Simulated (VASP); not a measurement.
# MgRh (Pm-3m) in VASP: single point with r2SCAN

Aim: the single point of MgRh with r2SCAN.

Everything below comes from runs of VASP 6.6.1. Logs are shortened: lines on timing, memory, paths and dates and some standing lists are left out, and cuts for length are marked.

**1. The cell of the first run**

It takes space group Pm-3m (No. 221, cubic). Conventional cell: a = 3.091 Å, b = 3.091 Å, c = 3.091 Å, α = 90.00°, β = 90.00°, γ = 90.00°. Mg (site symmetry m-3m) has 8 Rh at 2.68 Å and 6 Mg at 3.09 Å within 3.5 Å. Rh (site symmetry m-3m) has 8 Mg at 2.68 Å and 6 Rh at 3.09 Å within 3.5 Å.

**2. Single point, r2SCAN**

Input file POSCAR:

```
MgRh
1.0
    3.0907225691      0.0000000000      0.0000000000
    0.0000000000      3.0907225691      0.0000000000
    0.0000000000      0.0000000000      3.0907225691
Mg Rh
1 1
Direct
    0.0000000000      0.0000000000      0.0000000000
    0.5000000000      0.5000000000      0.5000000000
```

Input file INCAR.step1:

```
PREC = Accurate
ENCUT = 520
ISMEAR = -1
SIGMA = 0.05
LREAL = F
LASPH = T
NELM = 80
NBANDS = 16
GGA = PE
ALGO = Normal
EDIFF = 1E-4
LWAVE = T
LCHARG = F
```

Input file INCAR.step2:

```
PREC = Accurate
ENCUT = 520
EDIFF = 1E-6
ISMEAR = -1
SIGMA = 0.05
LREAL = F
LASPH = T
NELM = 80
ALGO = Normal
ISIF = 2
LWAVE = F
LCHARG = F
METAGGA = R2SCAN
LMIXTAU = T
NBANDS = 16
ISTART = 1
```

Input file KPOINTS:

```
regular mesh
0
Gamma
  13 13 13
```

Potentials or basis: VASP PAW PBE potentials, release 64 (Mg, Rh_pv).

Command:

```
cat potpaw_PBE.64/Mg/POTCAR potpaw_PBE.64/Rh_pv/POTCAR > POTCAR
cp INCAR.step1 INCAR
mpirun -np 1 vasp_std > vasp.out
cp INCAR.step2 INCAR
mpirun -np 1 vasp_std > vasp.out
```

OUTCAR:

```text
PREC = Accurate
   ENCUT = 520
   EDIFF = 1E-6
   ISMEAR = -1
   LREAL = F
   LASPH = T
   NELM = 80
   ISIF = 2
   METAGGA = R2SCAN
   ISTART = 1

 ion  position               nearest neighbor table
   1  0.000  0.000  0.000-   2 2.68   2 2.68   2 2.68   2 2.68   2 2.68   2 2.68   2 2.68   2 2.68

   2  0.500  0.500  0.500-   1 2.68   1 2.68   1 2.68   1 2.68   1 2.68   1 2.68   1 2.68   1 2.68

  LATTYP: Found a simple cubic cell.
 ALAT       =     3.0907225691

  Lattice vectors:

 A1 = (   3.0907225691,   0.0000000000,   0.0000000000)
 A2 = (   0.0000000000,   3.0907225691,   0.0000000000)
 A3 = (   0.0000000000,   0.0000000000,   3.0907225691)

Analysis of symmetry for initial positions (statically):
=====================================================================
 Subroutine PRICEL returns:
 Original cell was already a primitive cell.

 Routine SETGRP: Setting up the symmetry group for a
 simple cubic supercell.

 Subroutine GETGRP returns: Found 48 space group operations
 (whereof 48 operations were pure point group operations)
 out of a pool of 48 trial point group operations.

The static configuration has the point symmetry O_h .

Analysis of symmetry for dynamics (positions and initial velocities):
=====================================================================
 Subroutine PRICEL returns:
 Original cell was already a primitive cell.

 Routine SETGRP: Setting up the symmetry group for a
 simple cubic supercell.

 Subroutine GETGRP returns: Found 48 space group operations
 (whereof 48 operations were pure point group operations)
 out of a pool of 48 trial point group operations.

The dynamic configuration has the point symmetry O_h .

 Subroutine INISYM returns: Found 48 space group operations
 (whereof 48 operations are pure point group operations),
 and found     1 'primitive' translations

----------------------------------------------------------------------------------------

                                     Primitive cell

  volume of cell :      29.5243

  direct lattice vectors                    reciprocal lattice vectors
     3.090722569  0.000000000  0.000000000     0.323548936  0.000000000  0.000000000
     0.000000000  3.090722569  0.000000000     0.000000000  0.323548936  0.000000000
     0.000000000  0.000000000  3.090722569     0.000000000  0.000000000  0.323548936

  length of vectors
     3.090722569  3.090722569  3.090722569     0.323548936  0.323548936  0.323548936

  position of ions in fractional coordinates (direct lattice)
     0.000000000  0.000000000  0.000000000
     0.500000000  0.500000000  0.500000000

  ion indices of the primitive-cell ions
   primitive index   ion index
                 1           1
                 2           2

----------------------------------------------------------------------------------------

 KPOINTS: regular mesh

Automatic generation of k-mesh.
 Grid dimensions read from file:
 generate k-points for:   13   13   13

 Generating k-lattice:

  Cartesian coordinates                     Fractional coordinates (reciprocal lattice)
     0.024888380  0.000000000  0.000000000     0.076923077  0.000000000  0.000000000
     0.000000000  0.024888380  0.000000000     0.000000000  0.076923077  0.000000000
     0.000000000  0.000000000  0.024888380     0.000000000  0.000000000  0.076923077

  Length of vectors
     0.024888380  0.024888380  0.024888380

  Shift w.r.t. Gamma in fractional coordinates (k-lattice)
     0.000000000  0.000000000  0.000000000

 Subroutine IBZKPT returns following result:
 ===========================================

 Found     84 irreducible k-points:

 Following reciprocal coordinates:
            Coordinates               Weight
  0.000000  0.000000  0.000000      1.000000
  0.076923  0.000000  0.000000      6.000000
  0.153846  0.000000  0.000000      6.000000
  0.230769  0.000000  0.000000      6.000000
  0.307692  0.000000  0.000000      6.000000
  0.384615  0.000000  0.000000      6.000000
[... 16 lines left out ...]
  0.307692  0.307692  0.000000     12.000000
  0.384615  0.307692  0.000000     24.000000
 [... further k-points ...]
   k-points           NKPTS =     84   k-points in BZ     NKDIM =     84   number of bands    NBANDS=     16
   number of dos      NEDOS =    301   number of ions     NIONS =      2
   total plane-waves  NPLWV =  13824
   dimension x,y,z NGX =    24 NGY =   24 NGZ =   24
   dimension x,y,z NGXF=    48 NGYF=   48 NGZF=   48
   ions per type =               1   1
   NGX,Y,Z   is equivalent  to a cutoff of  12.91, 12.91, 12.91 a.u.
   NGXF,Y,Z  is equivalent  to a cutoff of  25.82, 25.82, 25.82 a.u.
 SYSTEM =  unknown system
   PREC   = accura    normal or accurate (medium, high low for compatibility)
   ISTART =      1    job   : 0-new  1-cont  2-samecut
   ICHARG =      0    charge: 1-file 2-atom 10-const
   ISPIN  =      1    spin polarized calculation?
   LNONCOLLINEAR =      F non collinear calculations
   LSORBIT =      F    spin-orbit coupling
   LASPH  =      T    aspherical Exc in radial PAW
   ENCUT  =  520.0 eV  38.22 Ry    6.18 a.u.   5.75  5.75  5.75*2*pi/ulx,y,z
   NELM   =     80;   NELMIN=  2; NELMDL=  0     # of ELM steps
   EDIFF  = 0.1E-05   stopping-criterion for ELM
   LREAL  =      F    real-space projection
   EDIFFG = 0.1E-04   stopping-criterion for IOM
   NSW    =      0    number of steps for IOM
   IBRION =     -1    ionic relax: 0-MD 1-quasi-New 2-CG
   NFREE  =      0    steps in history (QN), initial steepest desc. (CG)
   ISIF   =      2    stress and relaxation
   ISYM   =      2    0-nonsym 1-usesym 2-fastsym
   POTIM  = 0.5000    time-step for ionic-motion
   TEBEG  =    0.0;   TEEND  =   0.0 temperature during run
   PSTRESS=    0.0 pullay stress
   NELECT =      17.0000    total number of electrons
   NUPDOWN=      -1.0000    fix difference up-down
   EMIN   =  10.00;   EMAX   =-10.00  energy-range for DOS
   EFERMI =   0.00;   METHOD = LEGACY
   ISMEAR =    -1;   SIGMA  =   0.05  broadening in eV -4-tet -1-fermi 0-gaus
   EFERMI_NEDOS =   21; number of points for ismear=-14 and -15
   IALGO  =     38    algorithm
   IMIX   =      4    mixing-type and parameters
     AMIX     =   0.40;   BMIX     =  1.00
     AMIX_MAG =   1.60;   BMIX_MAG =  1.00
  volume/ion in A,a.u.               =      14.76        99.62
  Fermi-wavevector in a.u.,A,eV,Ry     =   1.361960  2.573732 25.237934  1.854936
  Thomas-Fermi vector in A             =   2.488491
   LORBIT       =      0    0 simple, 1 ext, 2 COOP (PROOUT), +10 PAW based schemes
   METAGGA = R2SCAN    functional components
   LHFCALC =     F    Hartree Fock is set to
   AEXX    =    0.0000 exact exchange contribution
   IVDW    =     0    specifies the selected vdW correction
   LEPSILON=     F    determine dielectric tensor
   LRPA    =     F    only Hartree local field effects (RPA)
 non-spin polarized calculation
  energy-cutoff  :      520.00
  volume of cell :       29.52
 maximum number of plane-waves:       812
 NGX is ok and might be reduce to    24
   NGX = 11   NGY = 11   NGZ = 11

 number of electron      17.0000011 magnetization

 Free energy of the ion-electron system (eV)
  ---------------------------------------------------
  ext. energy  EPLUGINS =         0.00000000
  ---------------------------------------------------
  free energy    TOTEN  =       -29.25627021 eV

  energy without entropy =      -29.24861840  energy(sigma->0) =      -29.25244430

 E-fermi :   6.6885     XC(G=0): -12.6051

 val. band max:        6.6833368468   @ k =   0.3846   0.3846   0.3846
 cond. band min:       6.7126527633   @ k =   0.4615   0.3846   0.3846
 fundamental gap:      0.0293159165
 Fermi energy:         6.6885315273

 k-point     1 :       0.0000    0.0000    0.0000
  band No.  band energies     occupation
      1     -39.9053      2.00000
      2     -39.9053      2.00000
      3     -39.9053      2.00000
      4      -0.6650      2.00000
      5       3.6467      2.00000
      6       3.6467      2.00000
[... 8 lines left out ...]
     15      24.9085      0.00000
     16      26.4824      0.00000

 k-point     2 :       0.0769    0.0000    0.0000
  band No.  band energies     occupation
      1     -39.9114      2.00000
      2     -39.9048      2.00000
      3     -39.9048      2.00000
      4      -0.5539      2.00000
      5       3.6754      2.00000
      6       3.6979      2.00000
[... 8 lines left out ...]
     15      25.2522      0.00000
     16      26.4847      0.00000

 k-point     3 :       0.1538    0.0000    0.0000
  band No.  band energies     occupation
      1     -39.9284      2.00000
      2     -39.9035      2.00000
      3     -39.9035      2.00000
      4      -0.2284      2.00000
      5       3.7564      2.00000
      6       3.8379      2.00000
[... 8 lines left out ...]
     15      26.2693      0.00000
     16      26.5266      0.00000

 k-point     4 :       0.2308    0.0000    0.0000
  band No.  band energies     occupation
      1     -39.9522      2.00000
      2     -39.9016      2.00000
      3     -39.9016      2.00000
      4       0.2872      2.00000
      5       3.8745      2.00000
      6       4.0241      2.00000
[... 8 lines left out ...]
     15      25.8707      0.00000
     16      25.8707      0.00000

 k-point     5 :       0.3077    0.0000    0.0000
  band No.  band energies     occupation
      1     -39.9774      2.00000
      2     -39.8997      2.00000
      3     -39.8997      2.00000
      4       0.9459      2.00000
      5       4.0055      2.00000
      6       4.1794      2.00000
[... 8 lines left out ...]
     15      24.7245      0.00000
     16      24.7245      0.00000

 k-point     6 :       0.3846    0.0000    0.0000
  band No.  band energies     occupation
      1     -39.9982      2.00000
      2     -39.8980      2.00000
      3     -39.8980      2.00000
      4       1.6565      2.00000
      5       4.1187      2.00000
      6       4.2044      2.00000
[... 8 lines left out ...]
     15      23.6936      0.00000
     16      23.6936      0.00000

 k-point     7 :       0.4615    0.0000    0.0000
  band No.  band energies     occupation
      1     -40.0100      2.00000
      2     -39.8971      2.00000
      3     -39.8971      2.00000
      4       2.2100      2.00000
      5       4.0878      2.00000
      6       4.1848      2.00000
[... 8 lines left out ...]
     15      23.0055      0.00000
     16      23.0055      0.00000

 k-point     8 :       0.0769    0.0769    0.0000
  band No.  band energies     occupation
      1     -39.9112      2.00000
      2     -39.9107      2.00000
      3     -39.9044      2.00000
      4      -0.4434      2.00000
      5       3.7143      2.00000
      6       3.7397      2.00000
[... 8 lines left out ...]
     15      25.5606      0.00000
     16      26.4873      0.00000

 k-point     9 :       0.1538    0.0769    0.0000
  band No.  band energies     occupation
      1     -39.9279      2.00000
      2     -39.9096      2.00000
      3     -39.9030      2.00000
      4      -0.1197      2.00000
      5       3.7979      2.00000
      6       3.8791      2.00000
[... 8 lines left out ...]
     15      26.0941      0.00000
     16      26.4437      0.00000
[... 172 lines left out ...]
 k-point    19 :       0.2308    0.2308    0.0000
  band No.  band energies     occupation
      1     -39.9488      2.00000
      2     -39.9469      2.00000
      3     -39.8979      2.00000
      4       1.1719      2.00000
      5       4.0246      2.00000
      6       4.4843      2.00000
[... 8 lines left out ...]
     15      23.9104      0.00000
     16      26.0344      0.00000

 k-point    20 :       0.3077    0.2308    0.0000
  band No.  band energies     occupation
      1     -39.9727      2.00000
      2     -39.9455      2.00000
      3     -39.8959      2.00000
      4       1.7589      2.00000
      5       3.9743      2.00000
      6       4.6951      2.00000
[... 8 lines left out ...]
     15      24.5950      0.00000
     16      24.8751      0.00000

 k-point    21 :       0.3846    0.2308    0.0000
  band No.  band energies     occupation
      1     -39.9932      2.00000
      2     -39.9435      2.00000
      3     -39.8942      2.00000
      4       2.3812      2.00000
      5       3.7733      2.00000
      6       4.7360      2.00000
[... 8 lines left out ...]
     15      23.7557      0.00000
     16      24.6926      0.00000

 k-point    22 :       0.4615    0.2308    0.0000
  band No.  band energies     occupation
      1     -40.0048      2.00000
      2     -39.9424      2.00000
      3     -39.8932      2.00000
      4       2.9542      2.00000
      5       3.4282      2.00000
      6       4.7468      2.00000
[... 8 lines left out ...]
     15      22.8680      0.00000
     16      24.6745      0.00000

 k-point    23 :       0.3077    0.3077    0.0000
  band No.  band energies     occupation
      1     -39.9710      2.00000
      2     -39.9693      2.00000
      3     -39.8938      2.00000
      4       2.2388      2.00000
      5       3.8415      2.00000
      6       5.1310      2.00000
[... 8 lines left out ...]
     15      24.2980      0.00000
     16      24.5670      0.00000

 k-point    24 :       0.3846    0.3077    0.0000
  band No.  band energies     occupation
      1     -39.9905      2.00000
      2     -39.9680      2.00000
      3     -39.8921      2.00000
      4       2.6595      2.00000
      5       3.7045      2.00000
      6       5.2790      2.00000
[... 8 lines left out ...]
     15      23.8174      0.00000
     16      23.9564      0.00000

 [... further k-points ...]
[... 5 lines left out ...]
  --------------------------------------------------------------------------------------
  -------------------------------------------------------------------------------------
  Total       -0.0310236     -0.0310236     -0.0310236      0.0000000      0.0000000      0.0000000
  in kB       -1.6835358     -1.6835358     -1.6835358      0.0000000      0.0000000      0.0000000
  external PRESSURE =      -1.6835358 kB  Pullay stress =       0.0000000 kB

 VOLUME and BASIS-vectors are now :
 -----------------------------------------------------------------------------
  energy-cutoff  :      520.00
  volume of cell :       29.52
      direct lattice vectors                 reciprocal lattice vectors
     3.090722569  0.000000000  0.000000000     0.323548936  0.000000000  0.000000000
     0.000000000  3.090722569  0.000000000     0.000000000  0.323548936  0.000000000
     0.000000000  0.000000000  3.090722569     0.000000000  0.000000000  0.323548936

 POSITION                                       TOTAL-FORCE (eV/Angst)
 -----------------------------------------------------------------------------------
      0.00000      0.00000      0.00000         0.000000      0.000000      0.000000
      1.54536      1.54536      1.54536         0.000000      0.000000      0.000000
 -----------------------------------------------------------------------------------
    total drift:                                0.000000     -0.000000     -0.000000

  FREE ENERGIE OF THE ION-ELECTRON SYSTEM (eV)
  ---------------------------------------------------
  free  energy   TOTEN  =       -29.2562702070 eV

  energy  without entropy=      -29.2486183998  energy(sigma->0) =      -29.25244430
```

Wall time 86 s (1 thread of Intel Xeon 8259CL, shared host); peak memory 0.17 GiB.

What came out:

* Free energy: -29.2563 eV
* Pressure: -0.2 GPa
* Band gap on the k mesh: zero (an odd number of electrons rules out a gap without spin polarisation)

Caveat: the PAW data sets were made with another functional, which shifts forces and pressure a little.
